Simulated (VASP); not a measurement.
Method: PBE GGA, VASP's PBE PAW potentials (set 64) (plane waves; VASP).

VASP ran on this input.

File KPOINTS:
```
Automatic mesh
0
Gamma
8 8 8
0 0 0
```

**INCAR**
```
! general
SYSTEM =GeTe
PREC   =Accurate
ENCUT  =300
LREAL  =.FALSE.
LASPH  =.TRUE.

! electronic loop
EDIFF  =1E-6
NELM   =100
ALGO   =Normal
LMAXMIX=4

! smearing
ISMEAR =0
SIGMA  =0.01

! functional
GGA    =PE

! ions
ISIF   =2

! output
LWAVE  =.FALSE.
LCHARG =.FALSE.
```

**POSCAR**
```
GeTe
1.0
  2.0685230000   1.1942620000   3.6334070000
 -2.0685230000   1.1942620000   3.6334070000
  0.0000000000  -2.3885250000   3.6334070000
Ge Te
1 1
Cartesian
 -0.0000000000  -0.0000009922  10.8155262828
  0.0000000000  -0.0000005288   5.7637861597
```

POTCAR, in this order: Ge_d Te (PBE.64 set). Program: vasp_std.

At this cut-off the stress carries a Pulay error, which pulls relaxed volumes low.

Task: Predict the energy per atom (σ→0), pressure, largest force.

Result: 
* **energy per atom (σ→0)**: -3.906 eV/atom
* **pressure**: 2.45 GPa
* **largest force**: 0.01381 Ry/bohr

File OSZICAR:
```
...
DAV:   6    -0.781107810799E+01    0.52264E-02   -0.13809E-02  2336   0.108E+00    0.346E+00
DAV:   7    -0.781101925698E+01    0.58851E-04   -0.12755E-02  2114   0.920E-01    0.136E-01
DAV:   8    -0.781091033130E+01    0.10893E-03   -0.10404E-03  2248   0.362E-01    0.798E-02
DAV:   9    -0.781099384397E+01   -0.83513E-04   -0.16776E-04  1964   0.843E-02    0.299E-02
DAV:  10    -0.781099840633E+01   -0.45624E-05   -0.10562E-05  2318   0.294E-02    0.121E-02
DAV:  11    -0.781100115433E+01   -0.27480E-05   -0.55760E-06  1916   0.149E-02    0.233E-03
DAV:  12    -0.781100135341E+01   -0.19908E-06   -0.14479E-07  1162   0.342E-03
   1 F= -.78110014E+01 E0= -.78110014E+01  d E =-.279203E-17
```

The structure comes from a computed database's GeTe entry; how it stands against other phases isn't given here. The cell was not relaxed at this level.
